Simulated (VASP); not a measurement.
Given:

```
CELL_PARAMETERS angstrom
      0.00000     2.96793     2.96793
      2.96793     0.00000     2.96793
      2.96793     2.96793     0.00000
ATOMIC_POSITIONS crystal
  Hg 0.00000 0.00000 0.00000
  S  0.25000 0.25000 0.25000
```

Calculation: r2SCAN meta-GGA, VASP's PBE PAW potentials (set 64) (plane waves; VASP 6.6.1). Numerical set-up: 400 eV cut-off, 10×10×10 Γ-centred mesh, first-order Methfessel-Paxton smearing of 0.10 eV, potentials Hg S.

Unless said otherwise, spin-orbit coupling is left out, though it shifts the bands of the heavy elements here.

Question: Estimate the energy per atom (σ→0), band gap (on the k-mesh) with the smallest direct gap where there is one.

Answer: 
```
Quantity                                                     Value
------------------------  ----------------------------------------
band gap (on the k-mesh)  none (metal, semimetal or under 0.01 eV)
energy per atom (σ→0)                              -28.871 eV/atom
```

The compound is HgS in the zinc blende structure, metacinnabar; cinnabar is the stable form. It was relaxed first. The start is the result of an earlier pass.
